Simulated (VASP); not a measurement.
# ScAlN2 (P1) in VASP: single point with PBEsol

Aim: the single point of ScAlN2 with PBEsol.

All numbers are computed with VASP 6.6.1; they aren't measurements. Logs are shortened: lines on timing, memory, paths and dates and some standing lists are left out, and cuts for length are marked.

## (1) The cell of the first run

The typed cell holds 32 atoms: a = 6.089 Å, b = 6.089 Å, c = 8.638 Å, α = 90.00°, β = 90.00°, γ = 90.00°.

## (2) Single point, PBEsol

Contents of INCAR:

```
PREC = Accurate
ENCUT = 520
EDIFF = 1E-6
ISMEAR = -1
SIGMA = 0.069
LREAL = Auto
LASPH = True
NELM = 120
ALGO = Normal
ISIF = 2
LWAVE = False
LCHARG = True
GGA = PS
LELF = True
LVHAR = True
NBANDS = 118
GGA_COMPAT = False
```

Contents of KPOINTS:

```
Automatic mesh
0
Gamma
  2 2 2
```

Contents of POSCAR:

```
ScAlN2
1.0
    6.0892170864      0.0000000000      0.0000000000
    0.0000000000      6.0892170864      0.0000000000
    0.0000000000      0.0000000000      8.6379615708
Sc N Al
8 16 8
Direct
    0.0076203557     -0.0081512942      0.0081465979
   -0.0136344293      0.0116909939      0.5043795303
    0.0045086256      0.4954553200      0.0033026310
   -0.0017181191      0.5098123381      0.5040241224
    0.4959458592      0.0023383959      0.0050488764
    0.4916986794      0.0241320022      0.4930729276
    0.5018911227      0.4910245369     -0.0155471866
    0.4953741930      0.5163888814      0.4923946425
   -0.0028629296     -0.0056976126      0.2518223752
    0.2525832103      0.2426129631      0.0272770373
    0.0087428317     -0.0065675110      0.7598121323
    0.2517054292      0.2662054870      0.5014275607
   -0.0289986377      0.4820265000      0.2483739922
    0.2522472065      0.7377045253     -0.0076830627
    0.0260146744      0.4669196318      0.7608127156
    0.2551515208      0.7630123765      0.5045991423
    0.4859383330      0.0061441396      0.2451403589
    0.7558741846      0.2342250210      0.0006525845
    0.5046996940      0.0268541912      0.7578742909
    0.7593141999      0.2571419245      0.5056549470
    0.4925713696      0.5049663949      0.2406010936
    0.7527964490      0.7346895236      0.0129054753
    0.5180232459      0.5155048597      0.7522167061
    0.7590673701      0.7614458368      0.5122602090
    0.2346326268      0.2431591745      0.2454280426
    0.2690664459      0.2415328570      0.7369016345
    0.2873617372      0.7739840661      0.2520775280
    0.2221384097      0.7489038304      0.7671423340
    0.7636684543      0.2426505705      0.2310073949
    0.7659203037      0.2263085682      0.7583218502
    0.7459628940      0.7052167691      0.2388416507
    0.7195087542      0.7537640611      0.7406220724
```

Potentials or basis: VASP PAW PBE potentials, release 64 (Sc_sv, N, Al).

On the command line:

```bash
$ cat potpaw_PBE.64/Sc_sv/POTCAR potpaw_PBE.64/N/POTCAR potpaw_PBE.64/Al/POTCAR > POTCAR
$ mpirun -np 1 vasp_std > vasp.out
```

OUTCAR:

```text
PREC = Accurate
   ENCUT = 520
   EDIFF = 1E-6
   ISMEAR = -1
   LREAL = Auto
   LASPH = True
   NELM = 120
   ISIF = 2
   GGA = PS

 ion  position               nearest neighbor table
   1  0.008  0.992  0.008-   9 2.11  18 2.13  10 2.14  11 2.15  14 2.15  22 2.20  28 2.87  29 2.87
                            25 2.91   5 2.97  30 2.98  27 3.02   3 3.02   3 3.07  31 3.09   5 3.12
   2  0.986  0.012  0.504-  20 2.04  24 2.06   9 2.19  11 2.21  16 2.23  12 2.24  30 2.88  26 2.99
                             6 3.01   4 3.03  32 3.04  25 3.05   4 3.06  29 3.06   6 3.08  28 3.13
   3  0.005  0.495  0.003-  15 2.11  14 2.11  22 2.12  13 2.13  10 2.17  18 2.20  31 2.87  28 2.88
                            29 2.90  25 2.95   1 3.02   7 3.03  30 3.05   7 3.06   1 3.07  26 3.21
   4  0.998  0.510  0.504-  24 2.12  20 2.12  12 2.14  16 2.20  13 2.22  15 2.24  31 3.00  28 3.02
                             8 3.03   2 3.03  32 3.04   2 3.06   8 3.06  26 3.07  25 3.11  30 3.13
   5  0.496  0.002  0.005-  17 2.07  10 2.09  18 2.12  19 2.14  14 2.19  22 2.26  27 2.85  29 2.93
                             1 2.97   7 2.98  25 3.00  30 3.02  32 3.06  28 3.06  26 3.07  31 3.11
   6  0.492  0.024  0.493-  12 2.08  17 2.14  16 2.15  20 2.16  24 2.29  19 2.29  26 2.83  27 2.86
                            25 2.97   8 3.00   2 3.01  32 3.03   2 3.08  30 3.09   8 3.09  29 3.10
   7  0.502  0.491  0.984-  23 2.01  14 2.14  22 2.14  10 2.17  18 2.20  21 2.21  31 2.96  32 2.96
                             5 2.98  26 2.98  28 2.98  30 3.00   3 3.03  29 3.06   3 3.06   5 3.12
   8  0.495  0.516  0.492-  16 2.10  12 2.13  21 2.18  24 2.20  23 2.25  20 2.26  27 2.89  31 2.91
                            32 2.92   6 3.00  26 3.03   4 3.03   4 3.06   6 3.09  25 3.14  28 3.23
   9  0.997  0.994  0.252-  29 2.08  25 2.10   1 2.11   2 2.19  27 2.22  31 2.33
  10  0.253  0.243  0.027-  25 1.89   5 2.09   1 2.14   3 2.17   7 2.17  26 2.51
  11  0.009  0.993  0.760-  28 1.98  30 2.05   1 2.15  26 2.20   2 2.21  32 2.29
  12  0.252  0.266  0.501-  26 2.04   6 2.08   8 2.13   4 2.14  25 2.22   2 2.24
  13  0.971  0.482  0.248-  31 1.93  29 1.93   3 2.13  25 2.17   4 2.22
  14  0.252  0.738  0.992-  28 1.95   3 2.11   7 2.14   1 2.15   5 2.19  27 2.26
  15  0.026  0.467  0.761-  26 2.03  28 2.09   3 2.11  30 2.16   4 2.24  32 2.56
  16  0.255  0.763  0.505-   8 2.10   6 2.15  27 2.19   4 2.20   2 2.23  28 2.28
  17  0.486  0.006  0.245-  27 1.86   5 2.07  25 2.10   6 2.14  29 2.22  31 2.42
  18  0.756  0.234  0.001-  29 1.99  30 2.09   5 2.12   1 2.13   3 2.20   7 2.20
  19  0.505  0.027  0.758-  26 1.95  30 2.00  32 2.12   5 2.14   6 2.29  28 2.41
  20  0.759  0.257  0.506-   2 2.04   4 2.12   6 2.16  30 2.19   8 2.26  29 2.37
  21  0.493  0.505  0.241-  31 1.97  27 2.06   8 2.18   7 2.21  25 2.24  29 2.30
  22  0.753  0.735  0.013-  31 1.96   3 2.12   7 2.14   1 2.20   5 2.26  32 2.36
  23  0.518  0.516  0.752-  32 1.90   7 2.01   8 2.25  26 2.26  28 2.30  30 2.32
  24  0.759  0.761  0.512-  32 1.99   2 2.06   4 2.12   8 2.20   6 2.29  31 2.39
  25  0.235  0.243  0.245-  10 1.89   9 2.10  17 2.10  13 2.17  12 2.22  21 2.24  29 2.87  27 2.88
                             1 2.91   3 2.95   6 2.97   5 3.00   2 3.05   4 3.11   8 3.14   7 3.16
  26  0.269  0.242  0.737-  19 1.95  15 2.03  12 2.04  11 2.20  23 2.26  10 2.51   6 2.83   7 2.98
                             2 2.99  28 3.02   8 3.03  30 3.03   5 3.07  30 3.07   4 3.07  28 3.11
  27  0.287  0.774  0.252-  17 1.86  21 2.06  16 2.19   9 2.22  14 2.26  31 2.83   5 2.85   6 2.86
                            25 2.88   8 2.89   1 3.02   7 3.17   2 3.19   4 3.23   3 3.23  25 3.25
  28  0.222  0.749  0.767-  14 1.95  11 1.98  15 2.09  16 2.28  23 2.30  19 2.41   1 2.87   3 2.88
                             7 2.98   4 3.02  26 3.02  32 3.04   5 3.06  32 3.07  26 3.11   2 3.13
  29  0.764  0.243  0.231-  13 1.93  18 1.99   9 2.08  17 2.22  21 2.30  20 2.37  31 2.82  25 2.87
                             1 2.87   3 2.90   5 2.93   7 3.06   2 3.06   6 3.10   4 3.20  25 3.22
  30  0.766  0.226  0.758-  19 2.00  11 2.05  18 2.09  15 2.16  20 2.19  23 2.32   2 2.88  32 2.90
                             1 2.98   7 3.00   5 3.02  26 3.03   3 3.05  26 3.07   6 3.09   4 3.13
  31  0.746  0.705  0.239-  13 1.93  22 1.96  21 1.97   9 2.33  24 2.39  17 2.42  29 2.82  27 2.83
                             3 2.87   8 2.91   7 2.96   4 3.00   1 3.09   5 3.11  29 3.28   2 3.30
  32  0.720  0.754  0.741-  23 1.90  24 1.99  19 2.12  11 2.29  22 2.36  15 2.56  30 2.90   8 2.92
                             7 2.96   6 3.03  28 3.04   4 3.04   2 3.04   5 3.06  28 3.07  30 3.23

  LATTYP: Found a simple tetragonal cell.
 ALAT       =     6.0892170864
 C/A-ratio  =     1.4185668614

  Lattice vectors:

 A1 = (   6.0892170864,   0.0000000000,   0.0000000000)
 A2 = (   0.0000000000,   6.0892170864,   0.0000000000)
 A3 = (   0.0000000000,   0.0000000000,   8.6379615708)

Analysis of symmetry for initial positions (statically):
=====================================================================
 Subroutine PRICEL returns:
 Original cell was already a primitive cell.

 Routine SETGRP: Setting up the symmetry group for a
 simple tetragonal supercell.

 Subroutine GETGRP returns: Found  1 space group operations
 (whereof  1 operations were pure point group operations)
 out of a pool of 16 trial point group operations.

The static configuration has the point symmetry C_1 .

[... 126 lines left out ...]

 Following reciprocal coordinates:
            Coordinates               Weight
  0.000000  0.000000  0.000000      1.000000
  0.500000  0.000000  0.000000      1.000000
  0.000000  0.500000  0.000000      1.000000
  0.500000  0.500000  0.000000      1.000000
  0.000000  0.000000  0.500000      1.000000
  0.500000  0.000000  0.500000      1.000000
  0.000000  0.500000  0.500000      1.000000
  0.500000  0.500000  0.500000      1.000000
   k-points           NKPTS =      8   k-points in BZ     NKDIM =      8   number of bands    NBANDS=    118
   number of dos      NEDOS =    301   number of ions     NIONS =     32
   total plane-waves  NPLWV = 147456
   dimension x,y,z NGX =    48 NGY =   48 NGZ =   64
   dimension x,y,z NGXF=    96 NGYF=   96 NGZF=  128
   ions per type =               8  16   8
   NGX,Y,Z   is equivalent  to a cutoff of  13.10, 13.10, 12.32 a.u.
   NGXF,Y,Z  is equivalent  to a cutoff of  26.21, 26.21, 24.63 a.u.
 SYSTEM =  unknown system
   PREC   = accura    normal or accurate (medium, high low for compatibility)
   ISTART =      0    job   : 0-new  1-cont  2-samecut
   ICHARG =      2    charge: 1-file 2-atom 10-const
   ISPIN  =      1    spin polarized calculation?
   LNONCOLLINEAR =      F non collinear calculations
   LSORBIT =      F    spin-orbit coupling
   LASPH  =      T    aspherical Exc in radial PAW
   ENCUT  =  520.0 eV  38.22 Ry    6.18 a.u.  11.32 11.32 16.06*2*pi/ulx,y,z
   NELM   =    120;   NELMIN=  2; NELMDL= -5     # of ELM steps
   EDIFF  = 0.1E-05   stopping-criterion for ELM
   LREAL  =      T    real-space projection
   EDIFFG = 0.1E-04   stopping-criterion for IOM
   NSW    =      0    number of steps for IOM
   IBRION =     -1    ionic relax: 0-MD 1-quasi-New 2-CG
   NFREE  =      0    steps in history (QN), initial steepest desc. (CG)
   ISIF   =      2    stress and relaxation
   ISYM   =      2    0-nonsym 1-usesym 2-fastsym
   POTIM  = 0.5000    time-step for ionic-motion
   TEBEG  =    0.0;   TEEND  =   0.0 temperature during run
   PSTRESS=    0.0 pullay stress
   NELECT =     192.0000    total number of electrons
   NUPDOWN=      -1.0000    fix difference up-down
   EMIN   =  10.00;   EMAX   =-10.00  energy-range for DOS
   EFERMI =   0.00;   METHOD = LEGACY
   ISMEAR =    -1;   SIGMA  =   0.07  broadening in eV -4-tet -1-fermi 0-gaus
   EFERMI_NEDOS =   21; number of points for ismear=-14 and -15
   IALGO  =     38    algorithm
   IMIX   =      4    mixing-type and parameters
     AMIX     =   0.40;   BMIX     =  1.00
     AMIX_MAG =   1.60;   BMIX_MAG =  1.00
  volume/ion in A,a.u.               =      10.01        67.54
  Fermi-wavevector in a.u.,A,eV,Ry     =   1.380375  2.608531 25.925030  1.905436
  Thomas-Fermi vector in A             =   2.505258
   LORBIT       =      0    0 simple, 1 ext, 2 COOP (PROOUT), +10 PAW based schemes
   GGA     = PS    functional components
   LHFCALC =     F    Hartree Fock is set to
   AEXX    =    0.0000 exact exchange contribution
   IVDW    =     0    specifies the selected vdW correction
   LEPSILON=     F    determine dielectric tensor
   LRPA    =     F    only Hartree local field effects (RPA)
 non-spin polarized calculation
  energy-cutoff  :      520.00
  volume of cell :      320.28
 maximum number of plane-waves:      8672
 NGX is ok and might be reduce to    48
   NGX = 23   NGY = 23   NGZ = 33

 number of electron     191.9999993 magnetization

 Free energy of the ion-electron system (eV)
  ---------------------------------------------------
  ext. energy  EPLUGINS =         0.00000000
  ---------------------------------------------------
  free energy    TOTEN  =      -269.61408609 eV

  energy without entropy =     -269.61342117  energy(sigma->0) =     -269.61375363

 E-fermi :   7.7169     XC(G=0): -12.1685

 val. band max:        7.2702686024   @ k =   0.0000   0.0000   0.0000
 cond. band min:       8.1616205880   @ k =   0.0000   0.0000   0.0000
 fundamental gap:      0.8913519856
 Fermi energy:         7.7169431178

 k-point     1 :       0.0000    0.0000    0.0000
  band No.  band energies     occupation
      1     -40.2948      2.00000
      2     -40.2268      2.00000
      3     -40.1549      2.00000
      4     -40.1409      2.00000
      5     -40.0522      2.00000
      6     -40.0079      2.00000
[... 877 lines left out ...]
    107      11.5181      0.00000
    108      11.5676      0.00000
 [bands above 108 left out]

------------------------ aborting loop because EDIFF is reached ----------------------------------------

  FORCE on cell =-STRESS in cart. coord.  units (eV):
  Direction    XX          YY          ZZ          XY          YZ          ZX
  --------------------------------------------------------------------------------------
  -------------------------------------------------------------------------------------
  Total        6.9520631      7.4231694      9.5659721      0.9373067     -0.2255767     -1.0224843
  in kB       34.7768391     37.1334904     47.8525969      4.6887611     -1.1284196     -5.1148515
  external PRESSURE =      39.9209755 kB  Pullay stress =       0.0000000 kB

 VOLUME and BASIS-vectors are now :
 -----------------------------------------------------------------------------
  energy-cutoff  :      520.00
  volume of cell :      320.28
      direct lattice vectors                 reciprocal lattice vectors
     6.089217086  0.000000000  0.000000000     0.164224725  0.000000000  0.000000000
     0.000000000  6.089217086  0.000000000     0.000000000  0.164224725  0.000000000
     0.000000000  0.000000000  8.637961571     0.000000000  0.000000000  0.115768054

 POSITION                                       TOTAL-FORCE (eV/Angst)
 -----------------------------------------------------------------------------------
      0.04640      6.03958      0.07037        -0.719539     -0.115064     -0.185671
      6.00619      0.07119      4.35681         0.849672     -0.596447     -0.704027
      0.02745      3.01694      0.02853         0.026584     -0.218976     -0.423283
      6.07876      3.10436      4.35374        -0.154492     -0.060190      0.004238
      3.01992      0.01424      0.04361         0.735475     -0.491832     -0.680449
      2.99406      0.14695      4.25915         0.741538     -0.752267      0.401154
[... 24 lines left out ...]
      4.54233      4.29422      2.06311         0.756744      1.229369     -0.021293
      4.38124      4.58983      6.39746         0.474459      0.415150      0.415244
 -----------------------------------------------------------------------------------
    total drift:                               -0.006976     -0.001733     -0.001923

  FREE ENERGIE OF THE ION-ELECTRON SYSTEM (eV)
  ---------------------------------------------------
  free  energy   TOTEN  =      -269.6140860936 eV

  energy  without entropy=     -269.6134211671  energy(sigma->0) =     -269.61375363
```

It took 9 min on 1 thread of Oxide Virtual Turin-like, shared host; peak memory 0.45 GiB.

Results:

| Item | Value |
| --- | --- |
| Free energy | -269.6141 eV |
| Pressure | 4.0 GPa |
| Largest force | 2.115 eV/Å |
| Band gap on the k mesh | 0.89 eV |

Forces in eV/Å, atoms in the order of the input:
```
Sc  -0.720 -0.115 -0.186
Sc   0.850 -0.596 -0.704
Sc   0.027 -0.219 -0.423
Sc  -0.154 -0.060  0.004
Sc   0.735 -0.492 -0.680
Sc   0.742 -0.752  0.401
Sc  -0.057  0.374  1.434
Sc   0.318 -0.298  0.633
N    0.379  0.125  0.445
N   -0.011 -0.027 -1.144
N   -0.359 -0.127 -0.734
N    0.383 -0.618 -0.036
N    0.771 -0.170  0.876
N    0.142  0.643  0.492
N   -0.074  0.539 -1.044
N    0.128 -0.170 -0.467
N    0.900  0.377  1.243
N   -0.215  0.192 -0.099
N    0.132 -0.690 -0.881
N   -0.859 -0.025  0.163
N    0.010  0.608  1.199
N   -0.342  0.548 -0.541
N   -0.726 -0.445 -1.138
N   -1.005 -0.539  0.009
Al   0.362  0.665  0.693
Al  -1.032  0.830  0.300
Al  -1.742 -1.199 -0.001
Al   0.471 -0.580 -1.049
Al  -0.588 -0.558  0.926
Al   0.304  1.134 -0.084
Al   0.757  1.229 -0.021
Al   0.474  0.415  0.415
```

Levels at points of the mesh, in eV from the valence-band top:
```
           k point  band 94  band 95  band 96  band 97  band 98  band 99
(0.00, 0.00, 0.00)    -0.17    -0.06     0.00     0.89     1.19     1.42
(0.50, 0.00, 0.00)    -0.95    -0.78    -0.64     2.63     2.76     2.85
(0.00, 0.50, 0.00)    -0.88    -0.70    -0.60     2.60     2.77     2.87
(0.50, 0.50, 0.00)    -0.75    -0.70    -0.60     2.36     2.40     2.50
(0.00, 0.00, 0.50)    -0.34    -0.25    -0.22     0.94     1.12     2.45
(0.50, 0.00, 0.50)    -1.23    -1.15    -1.08     2.72     2.76     2.82
(0.00, 0.50, 0.50)    -1.22    -1.13    -1.06     2.72     2.84     2.89
(0.50, 0.50, 0.50)    -1.32    -1.20    -1.09     3.21     3.25     3.27
```

Caveat: the k points lie up to 0.52 Å⁻¹ apart; the atoms stand as in a frame of molecular dynamics; the PAW data sets were made with another functional, which shifts forces and pressure a little.
